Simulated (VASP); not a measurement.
B16CN16O, 34 atoms in the cell. The cell holds a slab with vacuum, 34 atoms: a = 10.040 Å, b = 10.040 Å, c = 13.000 Å, α = 90.00°, β = 90.00°, γ = 120.00°. The cell was built by a generator and needn't be a form met in nature.

```yaml
Program: VASP 6.6.1
Task: single point
Functional: PBE
Dispersion: D3(BJ)
Potentials_or_basis: VASP PAW PBE potentials, release 64 (B, N, C, O)
Cutoff: 520 eV
k_mesh: 1 × 1 × 1
Occupations: fermi-dirac, width 0.05 eV
Spin: no spin polarisation
Dipole_correction: no
Further_INCAR_settings: LREAL = Auto; ALGO = Normal; EDIFF = 1e-07; NBANDS = 92
```

Potentials or basis: VASP PAW PBE potentials, release 64 (B, N, C, O).

Run with:

```sh
$ cat potpaw_PBE.64/B/POTCAR potpaw_PBE.64/N/POTCAR potpaw_PBE.64/C/POTCAR potpaw_PBE.64/O/POTCAR > POTCAR
$ mpirun -np 1 vasp_gam > vasp.out
```

Hardware: 1 thread of AMD EPYC 7R13 Processor (Zen 3), with other jobs on the host.

**Question.** Estimate the wall time of this run.

**Answer.** Wall time 8 min on 1 thread of AMD EPYC 7R13 Processor (Zen 3), with other jobs on the host, peak memory 1.1 GiB. Counts: scf iterations 26, k points 1.
